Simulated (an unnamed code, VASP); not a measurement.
**Cross-check of Ta between VASP and the unnamed code**

Wanted: the spread between two codes on one cell, functional and k mesh. Of the first pair: The structure shown is the start of the unnamed-code relaxation below; VASP solves that cell, so the two are compared at the walk's first step.

Method: plane waves, with VASP 6.6.1 beside it; PBEsol, in the unnamed code.

## Step 1: Starting point

The cell holds 8 atoms: 8 Ta. Its edges and angles: a = 3.303 Å, b = 2.860 Å, c = 30.349 Å, α = 90.0°, β = 90.0°, γ = 54.7°. It derives from Ta. As first built, before any earlier steps moved the atoms or strained the cell (in the runner's words): stoichiometric True; symmetric True; series ['metal Ta110', 8, 'layers']. Vacuum lies along c.

As a file:

```cif
data_structure
_symmetry_space_group_name_H-M 'P 1'
_symmetry_Int_Tables_number 1
_cell_length_a 3.3030
_cell_length_b 2.8605
_cell_length_c 30.3490
_cell_angle_alpha 90.000
_cell_angle_beta 90.000
_cell_angle_gamma 54.736
_cell_volume 234.12
loop_
_atom_site_label
_atom_site_type_symbol
_atom_site_fract_x
_atom_site_fract_y
_atom_site_fract_z
_atom_site_occupancy
Ta1 Ta 0.00000 0.00000 0.76935 1
Ta2 Ta 0.50000 0.00000 0.69239 1
Ta3 Ta 0.00000 0.00000 0.61544 1
Ta4 Ta 0.50000 0.00000 0.53848 1
Ta5 Ta 0.00000 0.00000 0.46152 1
Ta6 Ta 0.50000 0.00000 0.38456 1
Ta7 Ta 0.00000 0.00000 0.30761 1
Ta8 Ta 0.50000 0.00000 0.23065 1
```

## Step 2: unnamed code: relaxation, PBEsol

The unnamed code runs on its PAW soft_1 files.

The two programs are compared at the cell with which this relaxation starts, whose forces are those of its first step.

Contents of input.yaml:

```yaml
crystal:
  lattice:
    - [3.303, 0.0, 0.0]
    - [1.6515, 2.3355736983, 0.0]
    - [0.0, 0.0, 30.3490158878]
  atoms:
    - { symbol: Ta, position: [0.0, 0.0, 0.769350017] }
    - { symbol: Ta, position: [0.5, 0.0, 0.692392869] }
    - { symbol: Ta, position: [0.0, 0.0, 0.615435722] }
    - { symbol: Ta, position: [0.5, 0.0, 0.538478574] }
    - { symbol: Ta, position: [0.0, 0.0, 0.461521426] }
    - { symbol: Ta, position: [0.5, 0.0, 0.384564278] }
    - { symbol: Ta, position: [0.0, 0.0, 0.307607131] }
    - { symbol: Ta, position: [0.5, 0.0, 0.230649983] }
kpoints:
  mp_grid: { grid: [12, 12, 1] }
scf:
  occupations: { method: fermi_dirac, width: 0.05 }
  n_extra_bands: 8
hamiltonian:
  xc: pbesol
  pseudopotentials: { kind: paw, paw: { folder: soft_1 }, xc_functional: pbe }
output:
  forces: true
  write_potential: true
  volumetric_format: []
relax:
  f_tol: 0.03
  max_steps: 45
  constraints: [{ sites: [3, 4] }]
```

On the command line:

```sh
$ dft run input.yaml --threads 4 --pin off --max-ram 11264MiB --backend cpu --events-out ev --progress --plain --runs-dir out
```

Numbers of over 12 decimals in the logs are rounded to 6 here.

Output:

```text
scf.n_extra_bands = 8 over 52 filled bands (N_el = 104.0): the run solves 60 bands
Engine: dft, x86_64-unknown-linux-gnu
Pseudopotentials: kind: paw
Pseudopotential: Ta, paw, valence charge 13, recommended cutoff 420 eV (normal), soft_1/Ta.paw
Functional definition: PBEsol
  exchange = pbesol_x
  correlation = pbesol_c
Crystal: 8 atoms, lattice volume = 234.124 Å³
Basis set: ecut = 420 eV, 4595 PW (Γ), exchange–correlation on 48×40×432 points (8 copies of the dense FFT grid, shifted against one another)
Bands: 60, of which v1, the nominal top of the filled ones, is band 52 counted from 1 (51 counted from 0)
Symmetry: 8 space group operations
Space group: Cmme (ITA 67), of the structure as read, at distance tolerance 6.2e-5 Å
k-points: 43 of 144
Non-local potential: Ta, projectors of the file, l = 0: 3, l = 1: 2, l = 2: 2, l = 3: 1
PAW form: soft (Blöchl's): semilocal exchange-correlation on the pseudo side does not see the compensation charge
PAW frozen core: Ta, regenerated for the run's functional, and the local potential with it (the file was generated under x = pbe(κ = 0.804, μ = 0.219515), c = pbe(β = 0.066725))
PAW one-centre angular grid: Ta, 590 points (default); XC on 64 Gauss nodes
Initial density: superposition of atomic densities (neutral atoms: chi_scale 0, normalization atom)
Initial wavefunctions: pseudopotential atomic-orbital guess
Functional: x = pbesol(κ = 0.804, μ = 0.123457), c = pbesol(β = 0.046)
SCF iter   1: F=—  HF=-78461.217295 eV  |F-HF|=—  |Δ(HF+E_count)|=         —  Δρ=4.96e-2  dr2=1.77e2  ethr=3.10e-3  ⟨swp⟩=9.5  Hψ=12078  notcnv=0
preconditioner: auto → LDOS  [metal: Δε(μ)=0.015 eV  Ē_g=4.007 eV  σ=0.050 eV  W_gap=0.07  n_scr=42 (ndim 8)  ℏωp=15.3 eV  f_vac=0.329  D(μ)=5.84/eV (n_scr^D=20)  β→1.0]
SCF iter   2: F=—  HF=-78469.670423 eV  |F-HF|=—  |Δ(HF+E_count)|=    8.45e0  Δρ=7.06e-2  dr2=9.71e2  ethr=3.10e-3  ⟨swp⟩=11.0  Hψ=17481  notcnv=0  defer=38  recentre
SCF iter   3: F=—  HF=-78457.746747 eV  |F-HF|=—  |Δ(HF+E_count)|=    1.19e1  Δρ=2.70e-2  dr2=5.64e1  ethr=3.10e-3  ⟨swp⟩=9.4  Hψ=11040  notcnv=0  defer=9
SCF iter   4: F=—  HF=-78456.749525 eV  |F-HF|=—  |Δ(HF+E_count)|=   9.97e-1  Δρ=7.97e-3  dr2=7.32e0  ethr=3.10e-3  ⟨swp⟩=5.4  Hψ=4737  notcnv=0  defer=26
SCF iter   5: F=—  HF=-78456.692384 eV  |F-HF|=—  |Δ(HF+E_count)|=   5.71e-2  Δρ=4.82e-3  dr2=2.85e0  ethr=3.10e-3  ⟨swp⟩=1.1  Hψ=2799  notcnv=0  defer=20
SCF iter   6: F=—  HF=-78456.677252 eV  |F-HF|=—  |Δ(HF+E_count)|=   1.51e-2  Δρ=8.74e-4  dr2=3.52e-2  ethr=2.74e-3  ⟨swp⟩=1.2  Hψ=2581  notcnv=0  defer=20
SCF iter   7: F=—  HF=-78456.660350 eV  |F-HF|=—  |Δ(HF+E_count)|=   1.69e-2  Δρ=4.45e-4  dr2=2.41e-2  ethr=3.38e-5  ⟨swp⟩=4.3  Hψ=4293  notcnv=0  defer=24
SCF iter   8: F=—  HF=-78456.652895 eV  |F-HF|=—  |Δ(HF+E_count)|=   7.45e-3  Δρ=2.47e-4  dr2=4.05e-3  ethr=2.32e-5  ⟨swp⟩=2.1  Hψ=3062  notcnv=0  defer=21
SCF iter   9: F=—  HF=-78456.652385 eV  |F-HF|=—  |Δ(HF+E_count)|=   5.10e-4  Δρ=7.06e-5  dr2=2.88e-4  ethr=3.89e-6  ⟨swp⟩=2.0  Hψ=3047  notcnv=0  defer=21
SCF iter  10: F=-78456.652441 eV  HF=-78456.652452 eV  |F-HF|=1.12e-5  |Δ(HF+E_count)|=   6.71e-5  Δρ=3.62e-5  dr2=1.72e-5  ethr=2.16e-8  ⟨swp⟩=13.6  Hψ=26907  notcnv=0
SCF 1 converged in 10 iterations: F = -78456.652441 eV  dr2 = 1.72e-5
  greatest PAW one-centre occupation: 0.999 electrons in one spin orbital (limit 2), on the Ta atom at site 6 (counted from 0), in its partial waves of l = 0
relax step   1: F+E_penalty+E_count = -78456.65244075 eV  Δ(F+E_penalty+E_count) = +0.000e0 eV  max|allowed force component| = 7.023e-1 eV/Å  Δτ_max = 0.0000 Å  (10 SCF iters, dr2 threshold 2.25e-5 eV, accepted)
[...]
relax step   3: F+E_penalty+E_count = -78456.76378083 eV  Δ(F+E_penalty+E_count) = -6.802e-2 eV  max|allowed force component| = 8.468e-2 eV/Å  Δτ_max = 0.1348 Å  (6 SCF iters, dr2 threshold 3.20e-5 eV, accepted)
[...]
relax step   4: F+E_penalty+E_count = -78456.76864125 eV  Δ(F+E_penalty+E_count) = -4.860e-3 eV  max|allowed force component| = 2.705e-2 eV/Å  Δτ_max = 0.0445 Å  (8 SCF iters, accepted)
NSCF: frozen V_eff on 43 k-points
the band table was solved once a step of the walk had ended and its energy, with any forces and stress, was formed, with the checks that follow a solve (12367 applications of the Hamiltonian). They found nothing against the state; the energy, forces and stress were not computed again (output.eigenvalues in the input reference)
WARN: The output density's exchange-correlation potential varies sharply where the density is thin. Do not read a vacuum level from v_tot or v_xc, or from such a field of the output density. On a cell that repeats whose density bears no net charge and no dipole along the vacuum's axis use v_es (v_loc + v_h of the components); under efield.dipole_correction with no amplitude use v_es + v_field, which holds any externa [...]
SCF converged after 8 iterations
Free energy (F): -78456.768641 eV
Harris-Foulkes:  -78456.768641 eV  (|F-HF|=6.75e-9)
Internal energy: -78456.678125 eV  (E = F + TS)
E sigma→0 (E₀):  -78456.723383 eV
Entropy (-TS):   -0.090516 eV (-11.315 meV/atom)
Fermi energy:    9.550583 eV
--- Per-component energies (eV) ---
  E_band       = -1774.095833
  E_kinetic    = 3148.980909
  E_local      = -106554.665188  (includes V_loc(G=0)·N_el)
  E_nonlocal   = -69.152786
  E_hartree    = 52202.904954
  E_xc         = -2548.953736
  E_vxc        = -1865.761003  (∫ρ·V_xc dr)
  E_paw        = -65450.073463  (= ΣΔE_a)
  E_vpaw       = -839.315699  (= ΣTr[D̂ρ^β])
  E_aug_tail   = 0.000806  (compensation charges beyond the density's cutoff)
  E_ewald      = 40812.570676
  E_core_change = 1.709702  (= ΣΔE_core)
  E_smearing   = -0.090516  (= −TS)
  E_closure    = 0.000000  (closes the sum)
  Σ components = -78456.768641   (vs F -78456.768641, Δ=0.00e0)
--- Forces (eV/Å), atoms counted from 1 ---
  atom   1  Ta     0.00000000    -0.00000000    -0.00012759
  atom   2  Ta     0.00000000    -0.00000000    -0.01580036
  atom   3  Ta     0.00000000     0.00000000     0.02704692
  atom   4  Ta     0.00000000    -0.00000000    -0.15569693
  atom   5  Ta     0.00000000     0.00000000     0.15569693
  atom   6  Ta     0.00000000    -0.00000000    -0.02704692
  atom   7  Ta     0.00000000     0.00000000     0.01580036
  atom   8  Ta     0.00000000     0.00000000     0.00012759
  max |Σ_I F_I| component: 1.39e-17 eV/Å
--- Band table (eV; the first three rows and the last of 43) ---
  k-point 0: bands = [... 48 lower, 9.7380, 9.7932, 10.0105, 10.1463, 10.2201, 10.2438, 10.2754, 10.2952, ... 4 higher]
  k-point 1: bands = [... 48 lower, 9.7109, 9.8348, 10.0095, 10.0102, 10.0832, 10.2115, 10.2948, 10.3380, ... 4 higher]
  k-point 2: bands = [... 48 lower, 9.5478, 9.6558, 9.8242, 9.8623, 9.9138, 10.0090, 10.0637, 10.2216, ... 4 higher]
  k-point 42: bands = [... 48 lower, 8.7384, 8.7452, 8.8073, 8.9890, 9.2781, 9.7547, 9.8596, 9.8783, ... 4 higher]
--- Relaxed structure (4 steps of the walk, 4 accepted, 0 SCFs on fresh bases) ---
  F+E_penalty+E_count = -78456.76864125 eV   max|allowed force component| = 2.705e-2 eV/Å
  atoms:
    - { symbol: Ta, position: [2.3995624695419577e-18, -4.7991249390839154e-18, 0.762697] }
    - { symbol: Ta, position: [0.5, -1.7094391711131305e-18, 0.690023] }
    - { symbol: Ta, position: [5.43158566153812e-19, -1.086317132307624e-18, 0.613930] }
    - { symbol: Ta, position: [0.5, 0.0, 0.538478574] }
    - { symbol: Ta, position: [0.0, 0.0, 0.461521426] }
    - { symbol: Ta, position: [0.5, 1.0863171323076237e-18, 0.386070] }
    - { symbol: Ta, position: [-8.547195855565652e-19, 1.7094391711131305e-18, 0.309977] }
    - { symbol: Ta, position: [0.5, 4.799124939083914e-18, 0.237303] }
```

Elapsed: 86 s, on 4 threads of Intel Xeon at 2.50GHz (Skylake/Cascade Lake), shared host; peak memory 0.95 GiB.

## Step 3: VASP: single point, PBEsol, start cell, pair 1

The same cell, functional, mesh and smearing now go to VASP, with its own data sets.

Lines of VASP's logs that name or quote its potential files are left out.

Contents of INCAR:

```
SYSTEM = Ta
PREC = Accurate
ENCUT = 400
EDIFF = 1E-06
NELM = 120
ISMEAR = -1
SIGMA = 0.05
LREAL = .FALSE.
ALGO = Normal
GGA = PS
NBANDS = 54
LASPH = .TRUE.
LORBIT = 11
LWAVE = .FALSE.
LCHARG = .FALSE.
ISIF = 2
GGA_COMPAT = .FALSE.
KPAR = 2
```

Contents of POSCAR:

```
Ta
1.0
    3.3030000000      0.0000000000      0.0000000000
    1.6515000000      2.3355736983      0.0000000000
    0.0000000000      0.0000000000     30.3490158878
Ta
8
Direct
    1.0000000000      0.0000000000      0.7693500207
    0.5000000000      0.0000000000      0.6923928630
    1.0000000000      0.0000000000      0.6154357383
    0.5000000000      0.0000000000      0.5384785807
    1.0000000000      0.0000000000      0.4615214230
    0.5000000000      0.0000000000      0.3845642654
    1.0000000000      0.0000000000      0.3076071407
    0.5000000000      0.0000000000      0.2306499830
```

Contents of KPOINTS:

```
Automatic mesh
0
Gamma
12 12 1
0 0 0
```

The projector-augmented-wave data sets are Ta_pv (PBE family, release 64).

On the command line:

```sh
$ mpirun -np 2 vasp_std
```

Output:

```text
[banner, memory and clock lines left out]
running    2 mpi-ranks, on    1 nodes
 distrk:  each k-point on    1 cores,    2 groups
 distr:  one band on    1 cores,    1 groups

 POSCAR found type information on POSCAR Ta
 POSCAR found :  1 types and       8 ions
|                                                                             |
|               ----> ADVICE to this user running VASP <----                  |
|                                                                             |
|     You enforced a specific xc type in the INCAR file but a different       |
|     [... a line on the potential file left out ...]
|     I HOPE YOU KNOW WHAT YOU ARE DOING!                                     |
|                                                                             |

 LDA part: xc-table for (Slater+PW92), standard interpolation
 POSCAR, INCAR and KPOINTS ok, starting setup
 FFT: planning ... GRIDC
 FFT: planning ... GRID_SOFT
 FFT: planning ... GRID
 WAVECAR not read
 entering main loop
       N       E                     dE             d eps       ncg     rms          rms(c)
DAV:   1     0.779152773678E+03    0.77915E+03   -0.44947E+04  5436   0.130E+03
DAV:   2    -0.666823078445E+02   -0.84584E+03   -0.82823E+03  5252   0.415E+02
DAV:   3    -0.103508730831E+03   -0.36826E+02   -0.35506E+02  5998   0.754E+01
DAV:   4    -0.104979879238E+03   -0.14711E+01   -0.14464E+01  6024   0.136E+01
DAV:   5    -0.105033522749E+03   -0.53644E-01   -0.53322E-01  6158   0.231E+00    0.385E+01
DAV:   6    -0.219302090558E+03   -0.11427E+03   -0.99040E+02  7208   0.104E+02    0.411E+01
DAV:   7    -0.124241964608E+03    0.95060E+02   -0.19226E+03  6850   0.558E+01    0.342E+01
DAV:   8    -0.110407392134E+03    0.13835E+02   -0.25228E+02  5608   0.413E+01    0.151E+01
DAV:   9    -0.989622517711E+02    0.11445E+02   -0.62879E+01  6368   0.206E+01    0.774E+00
DAV:  10    -0.990345695977E+02   -0.72318E-01   -0.11527E+01  6010   0.106E+01    0.647E+00
DAV:  11    -0.989431760553E+02    0.91394E-01   -0.15899E+00  6066   0.487E+00    0.594E+00
DAV:  12    -0.985708673398E+02    0.37231E+00   -0.36191E-01  5754   0.273E+00    0.505E+00
DAV:  13    -0.982057078453E+02    0.36516E+00   -0.24147E-01  5458   0.167E+00    0.372E+00
DAV:  14    -0.981277488972E+02    0.77959E-01   -0.35768E-02  6264   0.706E-01    0.322E+00
[...]
DAV:  23    -0.978153982323E+02   -0.27576E-03   -0.28379E-04  5960   0.524E-02    0.207E-02
DAV:  24    -0.978159465080E+02   -0.54828E-03   -0.13620E-04  4972   0.396E-02    0.162E-02
DAV:  25    -0.978161348033E+02   -0.18830E-03   -0.68579E-05  4866   0.256E-02    0.758E-03
DAV:  26    -0.978162780966E+02   -0.14329E-03   -0.37123E-05  4228   0.105E-02    0.280E-03
DAV:  27    -0.978163013283E+02   -0.23232E-04   -0.25129E-06  3740   0.470E-03    0.170E-03
DAV:  28    -0.978163084658E+02   -0.71375E-05   -0.41321E-07  3170   0.208E-03    0.103E-03
DAV:  29    -0.978163106698E+02   -0.22040E-05   -0.26884E-07  3090   0.119E-03    0.599E-04
DAV:  30    -0.978163112353E+02   -0.56548E-06   -0.89268E-08  2956   0.796E-04
   1 F= -.97816311E+02 E0= -.97770162E+02  d E =-.922994E-01
```

OUTCAR, selected parts (step 3):

```text
ion  position               nearest neighbor table
   1  0.000  0.000  0.769-   2 2.86   2 2.86   2 3.30   2 3.30
   2  0.500  0.000  0.692-   3 2.86   3 2.86   1 2.86   1 2.86   3 3.30   3 3.30   1 3.30   1 3.30

  LATTYP: Found a base centered orthorhombic cell.
 ALAT       =     3.3030000000
 B/A-ratio  =     1.4142135624
 C/A-ratio  =     9.1883184644

 Subroutine GETGRP returns: Found  8 space group operations
 (whereof  4 operations were pure point group operations)

The static configuration has the point symmetry C_2v.
 The point group associated with its full space group is D_2h.

 Found     43 irreducible k-points:

   k-points           NKPTS =     43   k-points in BZ     NKDIM =     43   number of bands    NBANDS=     54

   dimension x,y,z NGX =    24 NGY =   20 NGZ =  200
   dimension x,y,z NGXF=    48 NGYF=   40 NGZF=  400

   ENCUT  =  400.0 eV  29.40 Ry    5.42 a.u.   5.39  4.66 49.49*2*pi/ulx,y,z

   NELECT =      88.0000    total number of electrons

 k-points in reciprocal lattice and weights: Automatic mesh
   0.00000000  0.00000000  0.00000000       0.007
   0.08333333  0.00000000  0.00000000       0.028
   0.16666667 -0.00000000  0.00000000       0.028
   0.25000000  0.00000000  0.00000000       0.028
   0.33333333 -0.00000000  0.00000000       0.028
   0.41666667 -0.00000000  0.00000000       0.028
   0.50000000  0.00000000  0.00000000       0.014
   0.00000000  0.08333333  0.00000000       0.014
   0.16666667  0.08333333  0.00000000       0.014
[...]
-0.08333333  0.41666667  0.00000000       0.028
   0.00000000  0.50000000  0.00000000       0.007

 average (electrostatic) potential at core
       1 -40.5430       2 -40.0974       3 -40.0050       4 -39.9920       5 -39.9920
       6 -40.0050       7 -40.0974       8 -40.5430

 E-fermi :   1.5439

 k-point     1 :       0.0000    0.0000    0.0000
  band No.  band energies     occupation
    ...
     37       1.1047      1.99969
     38       1.1351      1.99944
     39       1.1738      1.99878
     40       1.5045      1.37453
     41       1.5564      0.87493
     42       1.7411      0.03798
     43       1.8865      0.00211
     44       1.8929      0.00186
     45       2.0756      0.00005
     46       2.1803      0.00001
    ...

 k-point     2 :       0.0833    0.0000    0.0000
  band No.  band energies     occupation
    ...
     38       1.0781      1.99982
     39       1.1366      1.99942
     40       1.3650      1.94563
     41       1.4901      1.49121
     42       1.5857      0.60418
     43       1.6907      0.10070
     44       1.8332      0.00611
     45       1.9910      0.00026
     46       2.0739      0.00005
     47       2.1368      0.00001
    ...

 k-point     3 :       0.1667   -0.0000    0.0000
  band No.  band energies     occupation
    ...
     41       1.1928      1.99822
     42       1.2635      1.99268
     43       1.5039      1.37971
     44       1.5069      1.35327
     45       1.5787      0.66540
     46       1.7453      0.03501
     47       1.8455      0.00479
     48       1.8578      0.00374
     49       2.7601      0.00000
     50       2.7692      0.00000
    ...

  Total       -7.8100253     -8.1101409     -6.1431577      0.0000000      0.0000000      0.0000000
  in kB      -53.4461298    -55.4999024    -42.0393011      0.0000000      0.0000000      0.0000000
  external PRESSURE =     -50.3284444 kB  Pullay stress =       0.0000000 kB

  energy-cutoff  :      400.00
  volume of cell :      234.12
      direct lattice vectors                 reciprocal lattice vectors
     3.303000000  0.000000000  0.000000000     0.302755071 -0.214080164  0.000000000
     1.651500000  2.335573698  0.000000000     0.000000000  0.428160328  0.000000000
     0.000000000  0.000000000 30.349015888     0.000000000  0.000000000  0.032949998

 POSITION                                       TOTAL-FORCE (eV/Angst)
 -----------------------------------------------------------------------------------
      0.00000      0.00000     23.34902        -0.000000      0.000000     -0.695903
      1.65150      0.00000     21.01344         0.000000      0.000000      0.414355
      0.00000      0.00000     18.67787         0.000000      0.000000      0.077638
      1.65150      0.00000     16.34230         0.000000      0.000000     -0.022403
      0.00000      0.00000     14.00672         0.000000      0.000000      0.022403
      1.65150      0.00000     11.67115         0.000000      0.000000     -0.077638
      0.00000      0.00000      9.33557         0.000000      0.000000     -0.414355
      1.65150      0.00000      7.00000        -0.000000      0.000000      0.695903
 -----------------------------------------------------------------------------------
    total drift:                                0.000000      0.000000      0.000000

  FREE ENERGIE OF THE ION-ELECTRON SYSTEM (eV)
  ---------------------------------------------------
  free  energy   TOTEN  =       -97.8163112353 eV

  energy  without entropy=      -97.7240118606  energy(sigma->0) =      -97.77016155

 total charge
# of ion       s       p       d       tot
------------------------------------------
    1        0.374   6.087   2.372   8.833
    2        0.369   6.172   2.381   8.921
    3        0.369   6.171   2.392   8.932
    4        0.370   6.166   2.403   8.938
    5        0.370   6.166   2.403   8.938
    6        0.369   6.171   2.392   8.932
    7        0.369   6.172   2.381   8.921
    8        0.374   6.087   2.372   8.833
--------------------------------------------------
tot          2.962  49.190  19.096  71.248

[... 3 further parts left out ...]
```

## Step 4: Side by side

Known differences besides the potentials themselves: the data sets hold 104 valence electrons in the unnamed code (on its PAW soft_1 files) and 88 in VASP; the cutoff is 420 eV in the unnamed code and 400 eV in VASP; the unnamed code makes its cores anew for this functional, VASP keeps those of its PBE data sets. Total energies have different zeros and are not compared.

Forces (eV/Å; atoms numbered as in POSCAR):

```
atom       unnamed x, y, z          VASP x, y, z
 Ta1  0.000, 0.000, -0.702  0.000, 0.000, -0.696
 Ta2   0.000, 0.000, 0.410   0.000, 0.000, 0.414
 Ta3   0.000, 0.000, 0.077   0.000, 0.000, 0.078
 Ta4  0.000, 0.000, -0.022  0.000, 0.000, -0.022
 Ta5   0.000, 0.000, 0.022   0.000, 0.000, 0.022
 Ta6  0.000, 0.000, -0.077  0.000, 0.000, -0.078
 Ta7  0.000, 0.000, -0.410  0.000, 0.000, -0.414
 Ta8   0.000, 0.000, 0.702   0.000, 0.000, 0.696
```

The forces differ by 2.3 meV/Å r.m.s., which is 1.0 % of the r.m.s. force of 0.235 eV/Å (both taken over all components). Where the cell holds vacuum, a pressure given here is an average over it and none of the material.

## Step 5: unnamed code: relaxation, PBEsol

This run makes the geometry at which the two programs are then compared.

The structure compared here is the end of the unnamed-code relaxation.

This is the run of step 2 again, met here at its other cell.

(Part 1 of 2 ends here.)

[Lines on the potential files, build, host, timing and source positions are cut from VASP's logs without a mark.]

[Logs are printed without paths, hosts, clocks, repeated set-up lines and the standing remarks that a program may print on its own settings, such as how far it seeks lower states.]

[Hosts, paths, dates, database ids (printed as entryN), source tags and the programs' standing remarks are cut or masked in the printed files.]

[VASP runs that did not converge can be left out without a line of their own.]
